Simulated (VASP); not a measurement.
All values below come from PBEsol GGA, VASP's PBE PAW potentials (set 64) (plane waves; VASP 6.6.1).

Input for VASP

**KPOINTS**
```
Automatic
0
G
 3 3 3
0 0 0
```

**INCAR**
```
SYSTEM  =  GeMo3
PREC  =  Accurate; ENCUT  =  300; LREAL  =  .FALSE.
LASPH  =  .TRUE.
EDIFF  =  1E-6; NELM  =  100; ALGO  =  Normal
LMAXMIX  =  4
ISMEAR  =  -1; SIGMA  =  0.1
GGA  =  PS
ISIF  =  2
LWAVE  =  .FALSE.; LCHARG  =  .FALSE.
```

### POSCAR
```
GeMo3
4.8999460
  1.0000000000   0.0000000000   0.0000000000
  0.0000000000   1.0000000000   0.0000000000
  0.0000000000   0.0000000000   1.0000000000
Ge Mo
2 6
Cartesian
  0.0000000000   0.0000000000   0.0000000000
  0.5000000000   0.5000000000   0.5000000000
  0.2500000000   0.0000000000   0.5000000000
  0.7500000000   0.0000000000   0.5000000000
  0.5000000000   0.7500000000   0.0000000000
  0.5000000000   0.2500000000   0.0000000000
  0.0000000000   0.5000000000   0.7500000000
  0.0000000000   0.5000000000   0.2500000000
```

POTCAR, in this order: Ge_d Mo_sv (PBE.64 set). Program: vasp_std.

Gaps are read on the run's mesh, which can miss a band edge.

**Question.** Estimate the energy per atom (σ→0), band gap (on the k-mesh).

**Answer.** 
```json
{
 "energy per atom (σ→0)": "-10281 meV/atom",
 "band gap (on the k-mesh)": "none (metal, semimetal or under 0.01 eV)"
}
```

### OSZICAR
```
...
DAV:   7    -0.823990981598E+02    0.37807E+00   -0.12654E+00   632   0.501E+00    0.288E+00
DAV:   8    -0.823444367785E+02    0.54661E-01   -0.16230E-01   736   0.223E+00    0.345E-01
DAV:   9    -0.823429127569E+02    0.15240E-02   -0.17294E-02   752   0.866E-01    0.217E-01
DAV:  10    -0.823427248416E+02    0.18792E-03   -0.14596E-03   720   0.298E-01    0.865E-02
DAV:  11    -0.823427401940E+02   -0.15352E-04   -0.70373E-05   704   0.521E-02    0.305E-02
DAV:  12    -0.823427387862E+02    0.14078E-05   -0.15846E-05   656   0.202E-02    0.520E-03
DAV:  13    -0.823427387309E+02    0.55341E-07   -0.76633E-07   392   0.634E-03
   1 F= -.82342739E+02 E0= -.82246566E+02  d E =-.192345E+00
```

The structure comes from a computed database's GeMo3 entry (Pm-3n); how it stands against other phases isn't given here. The cell was not relaxed at this level. The k-mesh is coarse (spacing up to 0.43 per Å, 2π included), so the numbers may not be converged in it. The run is one of a series of settings (KPOINTS 3×3×3 Γ-centred mesh against the base run), some of them coarse on purpose.
